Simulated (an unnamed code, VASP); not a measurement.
# Cross-check of TaO2 between VASP and the unnamed code

Wanted: the spread between two codes on one cell, functional and k mesh. The cell is taken from a series of runs on this material, whose earlier steps may have relaxed, scaled, displaced or heated it; both programs get it as it stands.

Method: plane waves, with VASP 6.6.1 beside it; PBE, in the unnamed code.

## Step 1: Starting point

The cell holds 9 atoms: 3 Ta and 6 O. Its edges and angles: a = 2.976 Å, b = 7.874 Å, c = 28.700 Å, α = 90.0°, β = 90.0°, γ = 79.1°. It derives from TaO2. Vacuum lies along c.

Coordinates:

```
Ta O
1.0
     2.97593    0.00000    0.00000
     1.48796    7.73168    0.00000
     0.00000    0.00000   28.70000
Ta O
3 6
Direct
  0.88889 0.22222 0.34843
  0.22222 0.55556 0.34843
  0.55556 0.88889 0.34843
  0.44444 0.11111 0.38959
  0.77778 0.44444 0.38959
  0.11111 0.77778 0.38959
  0.44444 0.11111 0.30728
  0.77778 0.44444 0.30728
  0.11111 0.77778 0.30728
```

## Step 2: VASP: single point, PBE, pair 1

With cell and atoms fixed, the geometry can't cause a difference; cores, projectors, grids and the points listed under the comparison can.

Lines of VASP's logs that name or quote its potential files are left out.

INCAR

```
SYSTEM = TaO2
PREC = Accurate
ENCUT = 520
EDIFF = 1E-06
NELM = 120
ISMEAR = 1
SIGMA = 0.15
LREAL = .FALSE.
ALGO = Normal
GGA = PE
NBANDS = 43
LASPH = .TRUE.
LORBIT = 11
LWAVE = .FALSE.
LCHARG = .FALSE.
ISIF = 2
LDIPOL = .TRUE.
IDIPOL = 3
DIPOL = 0.5 0.5 0.348
LVHAR = .TRUE.
GGA_COMPAT = .FALSE.
NELMDL = -8
KPAR = 2
```

POSCAR

```
TaO2
1.0
    2.9759263965      0.0000000000      0.0000000000
    1.4879631982      7.7316835775      0.0000000000
    0.0000000000      0.0000000000     28.7000000000
Ta O
3 6
Direct
    0.8888888889      0.2222222222      0.3484320557
    0.2222222222      0.5555555556      0.3484320557
    0.5555555556      0.8888888889      0.3484320557
    0.4444444445      0.1111111111      0.3895865117
    0.7777777778      0.4444444444      0.3895865117
    0.1111111111      0.7777777778      0.3895865117
    0.4444444445      0.1111111111      0.3072775997
    0.7777777778      0.4444444444      0.3072775997
    0.1111111111      0.7777777778      0.3072775997
```

KPOINTS

```
Automatic mesh
0
Gamma
12 12 1
0 0 0
```

PAW data sets: Ta_pv and O (PBE family, release 64).

On the command line:

```console
$ mpirun -np 2 vasp_std
```

Numbers of over 12 decimals in the logs are rounded to 6 here.

Output:

```text
[banner, memory and clock lines left out]
running    2 mpi-ranks, on    1 nodes
 distrk:  each k-point on    1 cores,    2 groups
 distr:  one band on    1 cores,    1 groups

 POSCAR found type information on POSCAR TaO
 POSCAR found :  2 types and       9 ions
 LDA part: xc-table for (Slater+PW92), standard interpolation
 POSCAR, INCAR and KPOINTS ok, starting setup
 FFT: planning ... GRIDC
 FFT: planning ... GRID_SOFT
 FFT: planning ... GRID
 WAVECAR not read
 entering main loop
       N       E                     dE             d eps       ncg     rms          rms(c)
DAV:   1     0.638166677629E+03    0.63817E+03   -0.31761E+04  4746   0.122E+03
DAV:   2     0.680561353267E+01   -0.63136E+03   -0.61649E+03  5316   0.296E+02
DAV:   3    -0.966795776027E+02   -0.10349E+03   -0.10290E+03  4053   0.122E+02
DAV:   4    -0.100198640772E+03   -0.35191E+01   -0.34887E+01  4884   0.239E+01
DAV:   5    -0.100264104322E+03   -0.65464E-01   -0.65212E-01  4548   0.319E+00
DAV:   6    -0.100266305752E+03   -0.22014E-02   -0.21965E-02  4780   0.580E-01
DAV:   7    -0.100266402289E+03   -0.96538E-04   -0.96485E-04  4676   0.108E-01
DAV:   8    -0.100266405779E+03   -0.34892E-05   -0.34875E-05  4569   0.209E-02    0.471E+01
DAV:   9    -0.868452283499E+02    0.13421E+02   -0.89219E+01  4041   0.479E+01    0.207E+01
DAV:  10    -0.861289528916E+02    0.71628E+00   -0.10511E+01  4110   0.164E+01    0.124E+01
DAV:  11    -0.859008167744E+02    0.22814E+00   -0.10199E+00  5079   0.655E+00    0.117E+00
DAV:  12    -0.858965321404E+02    0.42846E-02   -0.46891E-02  4566   0.124E+00    0.331E-01
DAV:  13    -0.858958217625E+02    0.71038E-03   -0.86964E-03  4766   0.574E-01    0.152E-01
DAV:  14    -0.858958013508E+02    0.20412E-04   -0.93751E-04  4738   0.209E-01    0.504E-02
[...]
DAV:  18    -0.858962993419E+02   -0.10153E-03   -0.65602E-06  4065   0.892E-03    0.319E-03
DAV:  19    -0.858963828922E+02   -0.83550E-04   -0.39357E-06  3597   0.578E-03    0.153E-03
DAV:  20    -0.858964374524E+02   -0.54560E-04   -0.11769E-06  3232   0.286E-03    0.130E-03
DAV:  21    -0.858964697014E+02   -0.32249E-04   -0.14225E-06  3436   0.245E-03    0.656E-04
DAV:  22    -0.858964813912E+02   -0.11690E-04   -0.37287E-07  3331   0.144E-03    0.293E-04
DAV:  23    -0.858964869621E+02   -0.55710E-05   -0.12002E-07  3016   0.855E-04    0.141E-04
DAV:  24    -0.858964896004E+02   -0.26383E-05   -0.62339E-08  2940   0.545E-04    0.132E-04
DAV:  25    -0.858964904623E+02   -0.86187E-06   -0.24429E-08  2779   0.360E-04
   1 F= -.85896490E+02 E0= -.85891377E+02  d E =-.153410E-01
```

From OUTCAR (step 2):

```text
ion  position               nearest neighbor table
   1  0.889  0.222  0.348-   4 2.08   7 2.08   5 2.08   8 2.08   4 2.08   7 2.08   3 2.98   3 2.98
                             2 2.98   2 2.98
   2  0.222  0.556  0.348-   6 2.08   9 2.08   8 2.08   5 2.08   5 2.08   8 2.08   3 2.98   3 2.98
                             1 2.98   1 2.98
   3  0.556  0.889  0.348-   4 2.08   7 2.08   6 2.08   9 2.08   6 2.08   9 2.08   1 2.98   2 2.98
                             2 2.98   1 2.98
   4  0.444  0.111  0.390-   1 2.08   3 2.08   1 2.08
   5  0.778  0.444  0.390-   1 2.08   2 2.08   2 2.08
   6  0.111  0.778  0.390-   2 2.08   3 2.08   3 2.08
   7  0.444  0.111  0.307-   1 2.08   3 2.08   1 2.08
   8  0.778  0.444  0.307-   1 2.08   2 2.08   2 2.08
   9  0.111  0.778  0.307-   2 2.08   3 2.08   3 2.08

  LATTYP: Found a base centered orthorhombic cell.
 ALAT       =     2.9759263965
 B/A-ratio  =     5.1961524227
 C/A-ratio  =     9.6440557245

 Subroutine GETGRP returns: Found  4 space group operations
 (whereof  2 operations were pure point group operations)

The static configuration has the point symmetry C_1h.
 The point group associated with its full space group is C_2v.

 Found     43 irreducible k-points:

   k-points           NKPTS =     43   k-points in BZ     NKDIM =     43   number of bands    NBANDS=     43

   dimension x,y,z NGX =    24 NGY =   60 NGZ =  216
   dimension x,y,z NGXF=    48 NGYF=  120 NGZF=  432

   ENCUT  =  520.0 eV  38.22 Ry    6.18 a.u.   5.53 14.64 53.36*2*pi/ulx,y,z

   NELECT =      69.0000    total number of electrons

 k-points in reciprocal lattice and weights: Automatic mesh
   0.00000000  0.00000000  0.00000000       0.007
   0.08333333 -0.00000000  0.00000000       0.028
   0.16666667 -0.00000000  0.00000000       0.028
   0.25000000 -0.00000000  0.00000000       0.028
   0.33333333 -0.00000000  0.00000000       0.028
   0.41666667  0.00000000  0.00000000       0.028
   0.50000000 -0.00000000  0.00000000       0.014
   0.00000000  0.08333333  0.00000000       0.014
   0.16666667  0.08333333  0.00000000       0.014
[...]
-0.08333333  0.41666667  0.00000000       0.028
   0.00000000  0.50000000  0.00000000       0.007

 dipolmoment           0.000000      0.000000      0.000003 electrons x Angstroem

 average (electrostatic) potential at core
       1 -48.4764       2 -48.4764       3 -48.4764       4 -80.7406       5 -80.7406
       6 -80.7406       7 -80.7406       8 -80.7406       9 -80.7406

 E-fermi :  -5.0834

 k-point     1 :       0.0000    0.0000    0.0000
  band No.  band energies     occupation
    ...
     31      -7.3038      2.00000
     32      -7.1506      2.00000
     33      -7.1506      2.00000
     34      -5.0876      1.04745
     35      -5.0876      1.04745
     36      -3.2422     -0.00000
     37      -1.6684      0.00000
     38      -1.2472      0.00000
     39      -1.2468      0.00000
     40      -0.5341      0.00000
    ...

 k-point     2 :       0.0833   -0.0000    0.0000
  band No.  band energies     occupation
    ...
     31      -7.2311      2.00000
     32      -7.1449      2.00000
     33      -7.1175      2.00000
     34      -5.1886      1.92066
     35      -5.1452      1.63579
     36      -3.3699     -0.00000
     37      -1.5096      0.00000
     38      -1.2200      0.00000
     39      -1.0390      0.00000
     40      -0.7045      0.00000
    ...

 k-point     3 :       0.1667   -0.0000    0.0000
  band No.  band energies     occupation
    ...
     31      -7.1559      2.00000
     32      -7.1117      2.00000
     33      -7.0849      2.00000
     34      -5.3565      2.02730
     35      -5.2829      2.06800
     36      -3.8679     -0.00000
     37      -1.1309      0.00000
     38      -0.9831      0.00000
     39      -0.9228      0.00000
     40      -0.7450      0.00000
    ...

  Total        0.6987999      0.6826848      0.4431465     -0.0000000      0.0000000      0.0000000
  in kB        1.6954510      1.6563520      1.0751764     -0.0000000      0.0000000      0.0000000
  external PRESSURE =       1.4756598 kB  Pullay stress =       0.0000000 kB

  energy-cutoff  :      520.00
  volume of cell :      660.36
      direct lattice vectors                 reciprocal lattice vectors
     2.975926396  0.000000000  0.000000000     0.336029816 -0.064668968  0.000000000
     1.487963198  7.731683578  0.000000000     0.000000000  0.129337937  0.000000000
     0.000000000  0.000000000 28.700000000     0.000000000  0.000000000  0.034843206

 POSITION                                       TOTAL-FORCE (eV/Angst)
 -----------------------------------------------------------------------------------
      2.97593      1.71815     10.00000        -0.000000      0.029400      0.000000
      1.48796      4.29538     10.00000        -0.000000      0.029400      0.000000
      2.97593      6.87261     10.00000        -0.000000      0.029400      0.000000
      1.48796      0.85908     11.18113         0.000000     -0.014700      0.085337
      2.97593      3.43630     11.18113         0.000000     -0.014700      0.085337
      1.48796      6.01353     11.18113         0.000000     -0.014700      0.085337
      1.48796      0.85908      8.81887         0.000000     -0.014700     -0.085337
      2.97593      3.43630      8.81887         0.000000     -0.014700     -0.085337
      1.48796      6.01353      8.81887         0.000000     -0.014700     -0.085337
 -----------------------------------------------------------------------------------
    total drift:                                0.000057     -0.003632      0.000105

  FREE ENERGIE OF THE ION-ELECTRON SYSTEM (eV)
  ---------------------------------------------------
  free  energy   TOTEN  =       -85.8964904623 eV

  energy  without entropy=      -85.8811494490  energy(sigma->0) =      -85.89137679

 vacuum level on the upper side and lower side of the slab         1.739         1.739

 total charge
# of ion       s       p       d       tot
------------------------------------------
    1        0.305   6.276   2.295   8.876
    2        0.305   6.276   2.295   8.876
    3        0.305   6.276   2.295   8.876
    4        1.573   3.447   0.000   5.020
    5        1.573   3.447   0.000   5.020
    6        1.573   3.447   0.000   5.020
    7        1.573   3.447   0.000   5.020
    8        1.573   3.447   0.000   5.020
    9        1.573   3.447   0.000   5.020
--------------------------------------------------
tot         10.355  39.508   6.885  56.748

[... 3 further parts left out ...]
```

This run has no spin polarisation. Its electron count is odd, so without a moment it is a metal by construction.

## Step 3: unnamed code: single point, PBE, pair 1

The unnamed code runs on its default PAW (the set named soft_2) files.

The same cell, functional, mesh and smearing now go to the unnamed code, which takes its cutoff from its data sets.

input.yaml

```yaml
crystal:
  lattice:
    - [2.9759263965, 0.0, 0.0]
    - [1.4879631982, 7.7316835775, 0.0]
    - [0.0, 0.0, 28.7]
  atoms:
    - { symbol: Ta, position: [0.8888888889, 0.2222222222, 0.3484320557] }
    - { symbol: Ta, position: [0.2222222222, 0.5555555556, 0.3484320557] }
    - { symbol: Ta, position: [0.5555555556, 0.8888888889, 0.3484320557] }
    - { symbol: O, position: [0.4444444444, 0.1111111111, 0.3895865117] }
    - { symbol: O, position: [0.7777777778, 0.4444444444, 0.3895865117] }
    - { symbol: O, position: [0.1111111111, 0.7777777778, 0.3895865117] }
    - { symbol: O, position: [0.4444444444, 0.1111111111, 0.3072775997] }
    - { symbol: O, position: [0.7777777778, 0.4444444444, 0.3072775997] }
    - { symbol: O, position: [0.1111111111, 0.7777777778, 0.3072775997] }
  periodic: [true, true, false]
kpoints:
  mp_grid: { grid: [12, 12, 1] }
hamiltonian:
  xc: pbe
scf:
  occupations: { method: methfessel_paxton, width: 0.15 }
output:
  forces: true
  stress: true
  eigenvalues: true
```

On the command line:

```console
$ dft run input.yaml --threads 8 --pin off --max-ram 14336MiB --backend cpu --events-out ev --progress --plain --runs-dir out
```

Output:

```text
Engine: dft, aarch64-unknown-linux-gnu
Pseudopotentials: kind: paw
Pseudopotential: Ta, paw, valence charge 13, recommended cutoff 420 eV (normal), Ta.paw
Pseudopotential: O, paw, valence charge 6, recommended cutoff 420 eV (normal), O.paw
Functional definition: PBE
  parameter kappa = 0.804
  parameter beta = 0.066725
  exchange = pbe_x(kappa = kappa, mu = beta*pi^2/3)
  correlation = pbe_c(beta = beta)
Crystal: 9 atoms, lattice volume = 660.356 Å³
Basis set: ecut = 420 eV, 12771 PW (Γ), exchange–correlation on 40×108×384 points (8 copies of the dense FFT grid, shifted against one another)
Bands: 47, of which v1, the nominal top of the filled ones, is band 38 counted from 1 (37 counted from 0)
Symmetry: 12 space group operations
Space group: P-6m2 (ITA 187), of the structure as read, at distance tolerance 8.7e-5 Å
k-points: 43 of 144 (time reversal used)
Non-local potential: Ta, projectors of the file, l = 0: 3, l = 1: 2, l = 2: 2, l = 3: 1
Non-local potential: O, projectors of the file, l = 0: 2, l = 1: 2, l = 2: 1
PAW form: soft (Blöchl's): semilocal exchange-correlation on the pseudo side does not see the compensation charge
PAW one-centre angular grid: Ta, 590 points (default); XC on 64 Gauss nodes
PAW one-centre angular grid: O, 110 points (default); XC on 64 Gauss nodes
Initial density: superposition of atomic densities (neutral atoms: chi_scale 0, normalization atom), corrected by the library's trained network
Initial wavefunctions: pseudopotential atomic-orbital guess
Functional: x = pbe(κ = 0.804, μ = 0.219515), c = pbe(β = 0.066725)
SCF iter   1: F=—  HF=-33207.215880 eV  |F-HF|=—  |Δ(HF+E_count)|=         —  Δρ=2.82e-3  dr2=3.12e-2  ethr=1.77e-3  ⟨swp⟩=11.7  Hψ=13907  notcnv=0  defer=7
preconditioner: auto → LDOS  [metal: Δε(μ)=0.013 eV  Ē_g=11.317 eV  σ=0.150 eV  W_gap=0.07  n_scr=64 (ndim 8)  ℏωp=10.3 eV  f_vac=0.814  D(μ)=10.52/eV (n_scr^D=50)  β→1.0]
SCF iter   2: F=—  HF=-33207.220697 eV  |F-HF|=—  |Δ(HF+E_count)|=   4.82e-3  S|Δr|=    0.00e0  Δρ=6.87e-4  dr2=1.18e-3  ethr=4.16e-5  ⟨swp⟩=3.8  Hψ=5490  notcnv=0  defer=11
SCF iter   3: F=—  HF=-33207.221542 eV  |F-HF|=—  |Δ(HF+E_count)|=   8.45e-4  S|Δr|=    0.00e0  Δρ=2.12e-4  dr2=2.94e-4  ethr=1.57e-6  ⟨swp⟩=3.3  Hψ=4491  notcnv=0  defer=11
SCF iter   4: F=—  HF=-33207.221557 eV  |F-HF|=—  |Δ(HF+E_count)|=   1.56e-5  S|Δr|=    0.00e0  Δρ=1.02e-4  dr2=7.94e-5  ethr=3.92e-7  ⟨swp⟩=3.4  Hψ=4106  notcnv=0  defer=11
SCF iter   5: F=—  HF=-33207.221697 eV  |F-HF|=—  |Δ(HF+E_count)|=   1.40e-4  S|Δr|=    0.00e0  Δρ=3.90e-5  dr2=1.19e-5  ethr=1.06e-7  ⟨swp⟩=3.4  Hψ=4085  notcnv=0  defer=11
SCF iter   6: F=—  HF=-33207.221702 eV  |F-HF|=—  |Δ(HF+E_count)|=   5.22e-6  S|Δr|=    0.00e0  Δρ=1.40e-5  dr2=1.47e-6  ethr=1.58e-8  ⟨swp⟩=3.5  Hψ=4376  notcnv=0  defer=11
SCF iter   7: F=-33207.221703 eV  HF=-33207.221703 eV  |F-HF|=2.15e-7  |Δ(HF+E_count)|=   2.37e-7  S|Δr|=    0.00e0  Δρ=3.20e-6  dr2=6.91e-8  ethr=1.33e-10  ⟨swp⟩=19.9  Hψ=17256  notcnv=0
SCF 1 converged in 7 iterations: F = -33207.221703 eV  dr2 = 6.91e-8
  greatest PAW one-centre occupation: 0.999 electrons in one spin orbital (limit 2), on the Ta atom at site 2 (counted from 0), in its partial waves of l = 0
SCF converged after 7 iterations
Stability not checked: this state was not tested for a lower state beside it, because cold or Methfessel-Paxton smearing, or corrected tetrahedra, fill the levels in a way that the test cannot read (fill_not_monotonic; see scf.lower_state_search)
Free energy (F): -33207.221703 eV
Harris-Foulkes:  -33207.221703 eV  (|F-HF|=2.15e-7)
Internal energy: -33207.206198 eV  (E = F + TS)
E sigma→0 (E₀):  -33207.217826 eV
Entropy (-TS):   -0.015505 eV (-1.723 meV/atom)
Fermi energy:    -6.783515 eV
Step filling:    the computed levels leave a gap of 0.0002 eV = 0.0 smearing widths at the electron count; against every level under it full and every level over it empty, smearing changes F+E_penalty+E_count by -4.296 meV and its σ→0 estimate by -0.420 meV
--- Per-component energies (eV) ---
  E_band       = -1933.215074
  E_kinetic    = 2145.336232
  E_local      = -138455.269482  (includes V_loc(G=0)·N_el)
  E_nonlocal   = 330.199477
  E_hartree    = 67887.041187
  E_xc         = -1096.593838
  E_vxc        = -1174.932890  (∫ρ·V_xc dr)
  E_paw        = -26137.566486  (= ΣΔE_a)
  E_vpaw       = -552.605191  (= ΣTr[D̂ρ^β])
  E_aug_tail   = 0.015479  (compensation charges beyond the density's cutoff)
  E_ewald      = 62119.631235
  E_smearing   = -0.015505  (= −TS)
  E_closure    = -0.000000  (closes the sum)
  Σ components = -33207.221703   (vs F -33207.221703, Δ=0.00e0)
--- Forces (eV/Å), atoms counted from 1 ---
  atom   1  Ta    -0.00000000     0.02715925     0.00000000
  atom   2  Ta    -0.00000000     0.02715925     0.00000000
  atom   3  Ta    -0.00000000     0.02715925     0.00000000
  atom   4  O      0.00000000    -0.01357850    -0.00059123
  atom   5  O      0.00000000    -0.01357850    -0.00059123
  atom   6  O      0.00000000    -0.01357850    -0.00059123
  atom   7  O      0.00000000    -0.01357850     0.00059123
  atom   8  O      0.00000000    -0.01357850     0.00059123
  atom   9  O      0.00000000    -0.01357850     0.00059123
  max |Σ_I F_I| component: 6.72e-6 eV/Å
--- 2D stress c σ (N/m, compression-positive) ---
        0.005029       0.000000       0.000000
        0.000000      -0.005631       0.000000
        0.000000       0.000000       0.000000
  P = ½ c Tr σ = -0.0003 N/m
--- Band table (eV; the first three rows and the last of 43) ---
  k-point 0: bands = [... 34 lower, -8.8841, -8.8841, -6.7881, -6.7881, -4.9516, -3.3717, -2.9501, -2.9498, ... 5 higher]
  k-point 1: bands = [... 34 lower, -8.9053, -8.8616, -6.8034, -6.7186, -4.9647, -3.3630, -2.9464, -2.9103, ... 5 higher]
  k-point 2: bands = [... 34 lower, -8.9236, -8.8400, -6.7729, -6.5952, -5.0160, -3.3040, -2.9348, -2.8149, ... 5 higher]
  k-point 42: bands = [... 34 lower, -8.9600, -8.9600, -7.0911, -6.7121, -6.7121, -3.1243, -2.6626, -2.6626, ... 5 higher]
```

The job ended after 16 s (8 threads of Arm Neoverse V2, shared host; peak memory 1.9 GiB).

The column dr2 measures how far the density is from self-consistency, as an energy; F and HF (Harris–Foulkes) agree once it is small.

## Step 4: Differences

Known differences besides the potentials themselves: the unnamed code cuts the interaction across the vacuum, VASP repeats the sheet with a dipole correction (LDIPOL); the data sets hold 75 valence electrons in the unnamed code (on its default PAW (the set named soft_2) files) and 69 in VASP; the cutoff is 420 eV in the unnamed code and 520 eV in VASP. Total energies have different zeros and are not compared.

Forces (eV/Å; atoms numbered as in POSCAR):

```
atom        unnamed x, y, z           VASP x, y, z
 Ta1    0.000, 0.027, 0.000    0.000, 0.029, 0.000
 Ta2    0.000, 0.027, 0.000    0.000, 0.029, 0.000
 Ta3    0.000, 0.027, 0.000    0.000, 0.029, 0.000
  O4  0.000, -0.014, -0.001   0.000, -0.015, 0.085
  O5  0.000, -0.014, -0.001   0.000, -0.015, 0.085
  O6  0.000, -0.014, -0.001   0.000, -0.015, 0.085
  O7   0.000, -0.014, 0.001  0.000, -0.015, -0.085
  O8   0.000, -0.014, 0.001  0.000, -0.015, -0.085
  O9   0.000, -0.014, 0.001  0.000, -0.015, -0.085
```

The forces differ by 41 meV/Å r.m.s., where the r.m.s. force is 0.011 eV/Å in the unnamed code and 0.042 eV/Å in VASP: the atoms lie near their places of rest in the unnamed code, so a percentage would say little (all taken over all components). Where the cell holds vacuum, a pressure given here is an average over it and none of the material.

## Step 5: Further runs

Further runs change the set-up of one program: the unnamed code's method, potentials or start, or VASP's data sets, cutoff or form of LDA. The table gives that difference for each run.

```
                                   run  r.m.s. force difference (meV/Å)
                              as above                               41
VASP with the data sets Ta_sv_GW and O                               17
```

[end of part 1 of 2]

[Lines on the potential files, build, host, timing and source positions are cut from VASP's logs without a mark.]

[Logs are printed without paths, hosts, clocks, repeated set-up lines and the standing remarks that a program may print on its own settings, such as how far it seeks lower states.]

[Hosts, paths, dates, database ids (printed as entryN), source tags and the programs' standing remarks are cut or masked in the printed files.]

[VASP runs that did not converge can be left out without a line of their own.]
